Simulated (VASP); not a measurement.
## AgGeI3 with PBE: from relaxation to properties

Aim: relax AgGeI3, then compute properties on the relaxed cell. The steps: rough relaxation of the start cell, relaxing cell and atoms (PBE), second relaxation, density, ELF and potential (PBE), band structure (PBE), density of states (PBE), field gradients at the nuclei (PBE), optical spectrum (PBE) and density of states (PBE), changed input. The cell is invented: it takes the structure of a Materials Project entry for CsGeBr3 (space group 160 there), with some of its atoms replaced by other elements, volume scaled by an estimate. It may not be a known or stable phase. Left out of this account: 1 further run (dielectric: a response that the mesh can't converge at so small a gap).

Calculated with VASP 6.6.1; PBE; plane waves and PAW (I, Ag, Ge_d); invented cell.

### 1. The starting structure

Before any relaxation, the start is as follows. The structure is trigonal, space group R3m (No. 160). Conventional cell: a = 8.098 Å, b = 8.098 Å, c = 10.206 Å, α = 90.00°, β = 90.00°, γ = 120.00°. I has 2 Ge at 2.60 to 3.20 Å nearest. Ag has 12 I at 4.05 to 4.17 Å nearest. Ge has 6 I at 2.60 to 3.20 Å nearest. It derives from CsGeBr3. it takes the structure of a Materials Project entry for CsGeBr3 (space group 160 there), with some of its atoms replaced by other elements, volume scaled by an estimate. Farther neighbours and most contacts between anions are not listed.

### 2. Rough relaxation of the start cell

The start is only an estimate, so a cheap relaxation brings it near a minimum before any careful run. PBE, the usual starting point, adds the gradient of the density.

INCAR reads:

```
SYSTEM = AgGeI3
PREC = Normal
ENCUT = 410
EDIFF = 1E-05
NELM = 60
ISMEAR = -1
SIGMA = 0.05
LREAL = .FALSE.
ALGO = Fast
GGA = PE
NBANDS = 29
LORBIT = 11
LWAVE = .FALSE.
LCHARG = .FALSE.
KPAR = 2
IBRION = 2
NSW = 40
ISIF = 3
EDIFFG = -0.04
```

POSCAR reads:

```
AgGeI3
1.0
    4.0491560000      2.3377810000      3.4020780000
   -4.0491560000      2.3377810000      3.4020780000
    0.0000000000     -4.6755620000      3.4020780000
I Ag Ge
3 1 1
Direct
    0.0286681300      0.5054724600      0.5054724600
    0.5054724600      0.5054724600      0.0286681300
    0.5054724600      0.0286681300      0.5054724600
    0.0013040400      0.0013040400      0.0013040400
    0.4770829100      0.4770829100      0.4770829100
```

KPOINTS reads:

```
Automatic mesh
0
Gamma
3 3 3
0 0 0
```

PAW data sets: I, Ag and Ge_d (PBE family, release 64).

On the command line:

```sh
mpirun -np 2 vasp_std
```

What it wrote:

```text
[banner, memory and clock lines left out]
running    2 mpi-ranks, on    1 nodes
[...]
LDA part: xc-table for (Slater+PW92), standard interpolation
 POSCAR, INCAR and KPOINTS ok, starting setup
[...]
entering main loop
       N       E                     dE             d eps       ncg     rms          rms(c)
DAV:   1     0.330624947864E+03    0.33062E+03   -0.17810E+04   418   0.174E+03
DAV:   2     0.299948419371E+02   -0.30063E+03   -0.28812E+03   406   0.454E+02
DAV:   3    -0.968788666424E+01   -0.39683E+02   -0.38969E+02   408   0.117E+02
DAV:   4    -0.116037247767E+02   -0.19158E+01   -0.19126E+01   393   0.313E+01
[...]
RMM:  12    -0.112089963826E+02    0.60090E-04   -0.12362E-04   415   0.602E-02    0.430E-02
RMM:  13    -0.112089797443E+02    0.16638E-04   -0.84967E-05   329   0.420E-02    0.798E-03
RMM:  14    -0.112089806469E+02   -0.90258E-06   -0.20263E-05   237   0.189E-02
   1 F= -.11208981E+02 E0= -.11204995E+02  d E =-.112090E+02
[... from here on, the cycles between the ionic steps are left out ...]
   2 F= -.11433948E+02 E0= -.11433213E+02  d E =-.224967E+00
   4 F= -.11432653E+02 E0= -.11432190E+02  d E =-.223672E+00
   7 F= -.11543811E+02 E0= -.11543496E+02  d E =-.105115E+00
  10 F= -.11547065E+02 E0= -.11546768E+02  d E =-.108370E+00
  13 F= -.11556430E+02 E0= -.11556127E+02  d E =-.913342E-02
  16 F= -.11567051E+02 E0= -.11566806E+02  d E =-.106208E-01
  19 F= -.11572809E+02 E0= -.11572566E+02  d E =-.437493E-02
  22 F= -.11627223E+02 E0= -.11627074E+02  d E =-.587887E-01
  25 F= -.11749408E+02 E0= -.11749359E+02  d E =-.173017E-02
  28 F= -.11772168E+02 E0= -.11772137E+02  d E =-.244903E-01
  31 F= -.11873103E+02 E0= -.11873094E+02  d E =-.100935E+00
  34 F= -.12159610E+02 E0= -.12159610E+02  d E =-.387442E+00
  37 F= -.12379005E+02 E0= -.12379005E+02  d E =-.219395E+00
  39 F= -.12486862E+02 E0= -.12486862E+02  d E =-.327252E+00
  40 F= -.12526024E+02 E0= -.12526024E+02  d E =-.391613E-01
[...]
trial-energy change:   -0.039161  1 .order   -0.039338   -0.042111   -0.036565
 step:   2.0862(harm=  3.9606)  dis= 0.08694  next Energy=   -12.646757 (dE=-0.160E+00)
```

The job ended after 3.5 min (2 MPI ranks of AMD EPYC 7R43, shared host; peak memory 0.31 GiB).

The logs omit lines about the potential files and the build; timing stands in the text.

Parts of OUTCAR (step 2):

```text
 k-point     1 :       0.0000    0.0000    0.0000
  band No.  band energies     occupation
    ...
     19      -0.4674      2.00000
     20      -0.3251      2.00000
     21      -0.2901      2.00000
     22       0.0323      2.00000
     23       0.0323      2.00000
     24       2.9964      0.00000
     25       4.7870      0.00000
     26       5.3129      0.00000
     27       5.3129      0.00000
     28       6.1257      0.00000
    ...

  Total       -1.2368444     -1.2368440      0.1972685      0.0000000     -0.0000000      0.0000000
  in kB       -8.3763580     -8.3763556      1.3359738      0.0000000     -0.0000000      0.0000000
  external PRESSURE =      -5.1389133 kB  Pullay stress =       0.0000000 kB

 POSITION                                       TOTAL-FORCE (eV/Angst)
 -----------------------------------------------------------------------------------
     -2.12275     -1.22557      4.05629         0.072626      0.041930      0.113822
      0.00000      2.45114      4.05629         0.000000     -0.083861      0.113822
      2.12275     -1.22557      4.05629        -0.072626      0.041930      0.113822
      0.00000      0.00000      8.55687         0.000000     -0.000000      0.338463
      0.00000      0.00000      5.90265        -0.000000      0.000000     -0.679930
 -----------------------------------------------------------------------------------
    total drift:                               -0.000000     -0.000013      0.011168

  FREE ENERGIE OF THE ION-ELECTRON SYSTEM (eV)
  ---------------------------------------------------
  free  energy   TOTEN  =       -12.5260235036 eV

  energy  without entropy=      -12.5260235032  energy(sigma->0) =      -12.52602350

[... 19 further parts left out ...]
[key lines of the parts left out:]
E-fermi :   1.3839
```

The relaxation used up its NSW steps before forces and stress met EDIFFG.

The next step goes on from the cell that it reached.

### 3. Relaxing cell and atoms (PBE)

Properties are meant for the cell that this level of theory prefers, so cell and atoms are relaxed first (ISIF = 3) until forces and stress are small; EDIFFG sets the threshold.

INCAR reads:

```
SYSTEM = AgGeI3
PREC = Accurate
ENCUT = 410
EDIFF = 1E-06
NELM = 100
ISMEAR = -1
SIGMA = 0.05
LREAL = .FALSE.
ALGO = Normal
GGA = PE
NBANDS = 29
LORBIT = 11
LWAVE = .FALSE.
LCHARG = .FALSE.
KPAR = 2
IBRION = 2
NSW = 60
ISIF = 3
EDIFFG = -0.01
```

POSCAR reads:

```
AgGeI3
1.0
    4.4015527837      2.5412373111      3.5250721956
   -4.4015527837      2.5412373111      3.5250721956
    0.0000000000     -5.0824746222      3.5250721956
I Ag Ge
3 1 1
Direct
    0.0620499914      0.5443238561      0.5443238558
    0.5443238558      0.5443238558      0.0620499918
    0.5443238561      0.0620499914      0.5443238558
    0.8091436598      0.8091436598      0.8091436598
    0.5581586369      0.5581586369      0.5581586369
```

KPOINTS reads:

```
Automatic mesh
0
Gamma
4 4 4
0 0 0
```

On the command line:

```sh
mpirun -np 2 vasp_std
```

What it wrote:

```text
[... set-up lines as in an earlier step ...]
 entering main loop
       N       E                     dE             d eps       ncg     rms          rms(c)
DAV:   1     0.318242833481E+03    0.31824E+03   -0.17603E+04   899   0.156E+03
DAV:   2     0.250459084512E+02   -0.29320E+03   -0.28224E+03   919   0.384E+02
DAV:   3    -0.112341790698E+02   -0.36280E+02   -0.35940E+02   867   0.112E+02
DAV:   4    -0.128706293475E+02   -0.16365E+01   -0.16316E+01   893   0.282E+01
[...]
DAV:  12    -0.123696894308E+02    0.17061E-05   -0.15404E-04   850   0.114E-01    0.284E-02
DAV:  13    -0.123696927105E+02   -0.32797E-05   -0.19664E-05   814   0.355E-02    0.817E-03
DAV:  14    -0.123696919763E+02    0.73420E-06   -0.16699E-06   585   0.108E-02
   1 F= -.12369692E+02 E0= -.12369677E+02  d E =-.123697E+02
[... from here on, the cycles between the ionic steps are left out ...]
   2 F= -.12409920E+02 E0= -.12409904E+02  d E =-.402276E-01
   6 F= -.12621568E+02 E0= -.12621564E+02  d E =-.447937E-01
  11 F= -.12668319E+02 E0= -.12668317E+02  d E =-.575820E-02
  16 F= -.12676741E+02 E0= -.12676740E+02  d E =-.233584E-02
  21 F= -.12685527E+02 E0= -.12685525E+02  d E =-.365521E-02
  26 F= -.12690864E+02 E0= -.12690855E+02  d E =-.517586E-02
  31 F= -.12695230E+02 E0= -.12695221E+02  d E =-.122756E-02
  36 F= -.12697098E+02 E0= -.12697081E+02  d E =-.388450E-03
  41 F= -.12697297E+02 E0= -.12697278E+02  d E =-.168913E-03
  46 F= -.12697512E+02 E0= -.12697489E+02  d E =-.451659E-04
  51 F= -.12697667E+02 E0= -.12697642E+02  d E =-.156198E-03
  56 F= -.12697757E+02 E0= -.12697726E+02  d E =-.375553E-04
  59 F= -.12697885E+02 E0= -.12697849E+02  d E =-.127942E-03
  60 F= -.12697978E+02 E0= -.12697936E+02  d E =-.221451E-03
[...]
opt :  23.4646  next Energy=   -12.697976 (dE=-0.220E-03)
```

It took 19 min on 2 MPI ranks; peak memory 0.55 GiB.

From OUTCAR (step 3):

```text
 k-point     1 :       0.0000    0.0000    0.0000
  band No.  band energies     occupation
    ...
     19      -1.3698      2.00000
     20      -0.9746      2.00000
     21      -0.7775      2.00000
     22      -0.5035      2.00000
     23      -0.5035      2.00000
     24       2.4229      0.00000
     25       3.9512      0.00000
     26       4.4411      0.00000
     27       4.4411      0.00000
     28       5.3626      0.00000
    ...

  Total        0.0296267      0.0296267      0.0368419      0.0000000      0.0000000      0.0000000
  in kB        0.1819495      0.1819494      0.2262607      0.0000000      0.0000000      0.0000000
  external PRESSURE =       0.1967199 kB  Pullay stress =       0.0000000 kB

 POSITION                                       TOTAL-FORCE (eV/Angst)
 -----------------------------------------------------------------------------------
     -2.01127     -1.16121      4.75365        -0.011217     -0.006476     -0.000914
     -0.00000      2.32242      4.75365         0.000000      0.012952     -0.000914
      2.01127     -1.16121      4.75365         0.011217     -0.006476     -0.000914
     -0.00000      0.00000      9.32675         0.000000     -0.000000     -0.010246
     -0.00000      0.00000      6.25270        -0.000000     -0.000000      0.012989
 -----------------------------------------------------------------------------------
    total drift:                                0.000000     -0.000003     -0.001139

  FREE ENERGIE OF THE ION-ELECTRON SYSTEM (eV)
  ---------------------------------------------------
  free  energy   TOTEN  =       -12.6979782207 eV

  energy  without entropy=      -12.6978939778  energy(sigma->0) =      -12.69793610

[... 1 part as in an earlier step ...]

[... 18 further parts left out ...]
[key lines of the parts left out:]
E-fermi :   0.1783
```

CONTCAR:

```
AgGeI3
   1.00000000000000
     4.3662874811153749    2.5208768941072668    3.9502801020998404
    -4.3662874811153749    2.5208768941072668    3.9502801020998404
    -0.0000000000000000   -5.0417537882145336    3.9502801020998404
  I               Ag              Ge
     3     1     1
Direct
     0.0940324862036617    0.5546694049622165    0.5546694047016978
     0.5546694047016978    0.5546694047016978    0.0940324865641822
     0.5546694049622165    0.0940324862036617    0.5546694047016978
     0.7870118264518234    0.7870118264518234    0.7870118264518234
     0.5276168776806078    0.5276168776806078    0.5276168776806078
```

The relaxation used up its NSW steps before forces and stress met EDIFFG.

(Continued in part 2 of 5.)

[Lines on the potential files, build, host, timing and source positions are cut from VASP's logs without a mark.]

[Logs are printed without paths, hosts, clocks, repeated set-up lines and the standing remarks that a program may print on its own settings, such as how far it seeks lower states.]

[Hosts, paths, dates, database ids (printed as entryN), source tags and the programs' standing remarks are cut or masked in the printed files.]

[A measured line is paired with the nearest computed mode of its activity, which favours agreement.]

[In band tables of VASP the shares of atoms and orbitals are scaled to a sum of 1 inside the atoms' spheres.]
